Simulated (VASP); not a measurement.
## CaH₂O₂ (space group C2): computed properties

Method: LDA (Ceperley-Alder, Perdew-Zunger), VASP's LDA PAW potentials (set 64) (plane waves; VASP).

space group: C2 (5)
cell: a = 6.152 Å, b = 3.437 Å, c = 4.497 Å, α = 90.00°, β = 99.52°, γ = 90.00°
volume per atom: 9.38 Å³/atom
band gap (over mesh and band path): 4.86 eV
smallest direct gap (over mesh and band path): 5.20 eV
band-edge character: indirect, A to Γ
density: 2.62 g/cm³
mean ε∞ (independent particles): 3.13

```cif
data_H4Ca2O4
_chemical_formula_sum 'Ca2 H4 O4'
_space_group_name_H-M_alt 'C2'
_space_group_IT_number 5
_space_group_name_Hall 'C 2y'
_cell_length_a 6.15220
_cell_length_b 3.43674
_cell_length_c 4.49694
_cell_angle_alpha 90.000
_cell_angle_beta 99.521
_cell_angle_gamma 90.000
loop_
_atom_site_label
_atom_site_type_symbol
_atom_site_symmetry_multiplicity
_atom_site_Wyckoff_symbol
_atom_site_fract_x
_atom_site_fract_y
_atom_site_fract_z
_atom_site_occupancy
Ca1 Ca 2 a 0.00000 0.03495 0.00000 1
H1 H 4 c 0.26953 0.18516 0.54933 1
O1 O 4 c 0.20454 0.52042 0.26311 1
```
(The calculation used a cell of 5 atoms; values per cell refer to that cell.)

The structure comes from a computed database's CaH2O2 entry (C2); how it stands against other phases isn't given here. It was relaxed first, which changed the volume by -17 %. Symmetry was kept, so distortions that lower it aren't found.
